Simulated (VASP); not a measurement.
Consider the following.

```yaml
crystal:
  lattice:
    - [0.00000, 2.49000, 2.51490]
    - [2.49000, 0.00000, 2.51490]
    - [2.49000, 2.49000, 0.00000]
  atoms:
    - { symbol: Gd, position: [0.00000, 0.00000, 0.00000] }
    - { symbol: N, position: [0.50000, 0.50000, 0.50000] }
```

The numbers are results of PBE GGA, VASP's PBE PAW potentials (set 64) (plane waves; VASP), not measurements. Numerical set-up: 600 eV cut-off, 12×12×12 Γ-centred mesh, first-order Methfessel-Paxton smearing of 0.10 eV, potentials Gd_3 N.

The 4f electrons are frozen in the core of the lanthanide potential, so 4f levels, which can set the real gap, and their magnetism are missing.

### Question
Give the stress tensor in GPa (positive for a compressed cell).

### Answer

```
-0.74   0.00   0.00
 0.00  -0.74   0.00
 0.00   0.00  -2.97
```
The pressure is its mean diagonal, -1.49 GPa.

The compound is GdN in the rock salt structure. This cell was strained or had an atom moved on purpose.
